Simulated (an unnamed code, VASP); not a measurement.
# Cross-check of H19C35 (amorphous C:H with 35 at. % H) between VASP and the unnamed code, part 2 of 2

Aim: how closely do two programs agree when they are given the same cell, functional and k mesh? Of the first pair: The structure shown is the start of the unnamed-code relaxation below; VASP solves that cell, so the two are compared at the walk's first step.

VASP 6.6.1 and the unnamed code.

So far: The starting structure; the unnamed code: relaxation, PBE with D3(BJ); VASP: single point, PBE with D3(BJ), start cell, pair 1.

## Step 3: VASP: single point, PBE with D3(BJ), start cell, pair 1 (continued)

Level of this step: PBE with D3(BJ); plane waves and PAW (C, H) (VASP).

Numbers of over 12 decimals in the logs are rounded to 6 here.

OUTCAR, selected parts (step 3):

```text
  FREE ENERGIE OF THE ION-ELECTRON SYSTEM (eV)
  ---------------------------------------------------
  free  energy   TOTEN  =      -737.4318537730 eV

  energy  without entropy=     -737.4134467387  energy(sigma->0) =     -737.42265026
```

The run ends at a pressure of 0.56 GPa, with forces up to 4.8 eV/Å.

## Step 4: Side by side

Known differences besides the potentials themselves: the cutoff is 420 eV in the unnamed code and 520 eV in VASP (PREC = Accurate, projectors in real space). Total energies have different zeros and are not compared.

Forces on 10 of the 108 atoms, those with the largest forces and the largest differences (eV/Å; atoms numbered as in POSCAR):

```
atom         unnamed x, y, z            VASP x, y, z
  C1    -0.479, 1.404, 2.379    -0.497, 1.398, 2.363
 C18     0.144, 0.350, 0.180     0.180, 0.331, 0.194
 C24    0.236, -1.957, 0.686    0.227, -1.972, 0.684
 C25  -0.856, -1.183, -1.431  -0.825, -1.188, -1.414
 C31    0.117, -0.076, 0.189    0.075, -0.063, 0.165
 C37   -4.764, -0.558, 0.367   -4.729, -0.552, 0.364
 C55   -1.863, -0.398, 0.531   -1.857, -0.385, 0.513
 C62   -0.333, -0.841, 0.482   -0.354, -0.859, 0.447
 C63     1.198, 1.700, 0.040     1.188, 1.666, 0.019
 C64    2.717, 1.480, -0.953    2.724, 1.462, -0.925
```

The forces differ by 14 meV/Å r.m.s., which is 2.3 % of the r.m.s. force of 0.582 eV/Å (both taken over all components).

## Step 5: unnamed code: relaxation, PBE with D3(BJ)

This run makes the geometry at which the two programs are then compared. The cell compared in this pair holds 941.24 Å³, against 927.35 Å³ for the pair before.

The structure compared here is the end of the unnamed-code relaxation.

This is the run of step 2 again, met here at its other cell.

## Step 6: VASP: single point, PBE with D3(BJ), relaxed cell, pair 2

The same cell, functional, mesh and smearing now go to VASP, with its own data sets.

Input file INCAR:

```
SYSTEM = H19C35
PREC = Accurate
ENCUT = 600
EDIFF = 1E-06
NELM = 120
ISMEAR = -1
SIGMA = 0.025
LREAL = Auto
ALGO = Normal
GGA = PE
IVDW = 12
NBANDS = 240
LORBIT = 11
LWAVE = .FALSE.
LCHARG = .FALSE.
ISIF = 2
LASPH = .TRUE.
GGA_COMPAT = .FALSE.
EFERMI = MIDGAP
NCORE = 2
```

Input file POSCAR:

```
H19C35
1.0
   10.4309450000      0.4404810000     -0.6859650000
    0.4404810000      9.6902360000     -0.0026730000
   -0.6859650000     -0.0026730000      9.3751230000
C H
70 38
Direct
    0.8971600000      0.2480200000      0.0427100000
    0.1162800000      0.7705100000      0.9535600000
    0.2234100000      0.9727600000      0.7739800000
    0.1943400000      0.0971200000      0.2605700000
    0.9344100000      0.9349800000      0.2895100000
    0.8959900000      0.9516700000      0.1147600000
    0.1318400000      0.3252000000      0.7418300000
    0.6095500000      0.1496700000      0.2654600000
    0.7870400000      0.4449100000      0.5517900000
    0.0104300000      0.7952200000      0.3384800000
    0.0610200000      0.6711600000      0.0381700000
    0.1465400000      0.5536000000      0.1104900000
    0.9559400000      0.7012100000      0.1050700000
    0.1069600000      0.5520600000      0.2636700000
    0.2743100000      0.0965800000      0.8082100000
    0.5060400000      0.0511700000      0.4758200000
    0.3101900000      0.0540100000      0.2836000000
    0.2982300000      0.6441800000      0.5866100000
    0.7413800000      0.0397900000      0.7103500000
    0.4054600000      0.6257100000      0.7044600000
    0.6225500000      0.3376000000      0.0785200000
    0.1033500000      0.9124200000      0.9974900000
    0.0027200000      0.9982600000      0.0380000000
    0.0099000000      0.1432600000      0.0184500000
    0.4979900000      0.8577800000      0.7585500000
    0.4972500000      0.9900200000      0.8088900000
    0.5909300000      0.2609600000      0.9440700000
    0.9229700000      0.3374200000      0.1559300000
    0.7777200000      0.0498900000      0.0969700000
    0.1120200000      0.8037300000      0.4428400000
[... 72 atom lines left out ...]
    0.5641200000      0.1668200000      0.6842200000
    0.9018700000      0.6124300000      0.3034500000
    0.9235400000      0.6176200000      0.6948800000
    0.3100200000      0.4480300000      0.4046100000
    0.3939500000      0.5411700000      0.7777800000
    0.1276700000      0.9075600000      0.4848900000
```

Input file KPOINTS:

```
Automatic mesh
0
Gamma
1 1 1
0 0 0
```

Potentials, in the order of the species: C and H (PBE family, release 64).

The run is started by

```sh
$ mpirun -np 8 vasp_gam
```

Log:

```text
[... set-up lines as in an earlier step ...]
 entering main loop
       N       E                     dE             d eps       ncg     rms          rms(c)
DAV:   1     0.228151999646E+04    0.22815E+04   -0.18562E+05   480   0.142E+03
DAV:   2    -0.539237568261E+03   -0.28208E+04   -0.26385E+04   608   0.308E+02
DAV:   3    -0.785869135589E+03   -0.24663E+03   -0.24203E+03   592   0.899E+01
DAV:   4    -0.792384910015E+03   -0.65158E+01   -0.64809E+01   608   0.160E+01
[...]
DAV:  17    -0.735500021529E+03   -0.23185E-04   -0.48445E-05   560   0.150E-02    0.114E-02
DAV:  18    -0.735500025093E+03   -0.35633E-05   -0.93495E-06   560   0.655E-03    0.615E-03
DAV:  19    -0.735500025354E+03   -0.26147E-06   -0.47723E-06   392   0.381E-03
   1 F= -.74643331E+03 E0= -.74643211E+03  d E =-.240487E-02
```

Parts of OUTCAR (step 6):

```text
  FREE ENERGIE OF THE ION-ELECTRON SYSTEM (eV)
  ---------------------------------------------------
  free  energy   TOTEN  =      -746.4333121058 eV

  energy  without entropy=     -746.4309072367  energy(sigma->0) =     -746.43210967
```

The run ends at a pressure of -0.05 GPa, with forces up to 0.060 eV/Å.

## Step 7: Side by side

What differs besides the data sets and the points named for the pairs above, as far as they apply: the cutoff is 420 eV in the unnamed code and 600 eV in VASP (PREC = Accurate, projectors in real space). Total energies have different zeros and are not compared.

The two programs side by side:

```
              quantity  unnamed  VASP  difference
        pressure (GPa)    0.00  -0.05       +0.05
gap on the k mesh (eV)   0.280  0.281       0.000
```

The largest component of a force difference here is 41 meV/Å. A gap on the mesh is an upper bound, since the band edges may lie between its points.

## Step 8: Summary of results

| Quantity | Value |
| --- | --- |
| r.m.s. force difference (single point, PBE with D3(BJ), start cell, pair 1) | 2.3 % of the r.m.s. force |
| r.m.s. force difference (single point, PBE with D3(BJ), relaxed cell, pair 2) | 13 meV/Å |

The r.m.s. force difference is 13 meV/Å (single point, PBE with D3(BJ), relaxed cell, pair 2), beyond the 12 meV/Å picked in this series as the mark of a large difference. What causes the difference of the single point, PBE with D3(BJ), relaxed cell, pair 2 pair stays open here. How closely two codes agree says nothing of how well the functional describes the real material.

[Lines on the potential files, build, host, timing and source positions are cut from VASP's logs without a mark.]

[Logs are printed without paths, hosts, clocks, repeated set-up lines and the standing remarks that a program may print on its own settings, such as how far it seeks lower states.]

[Hosts, paths, dates, database ids (printed as entryN), source tags and the programs' standing remarks are cut or masked in the printed files.]

[VASP runs that did not converge can be left out without a line of their own.]
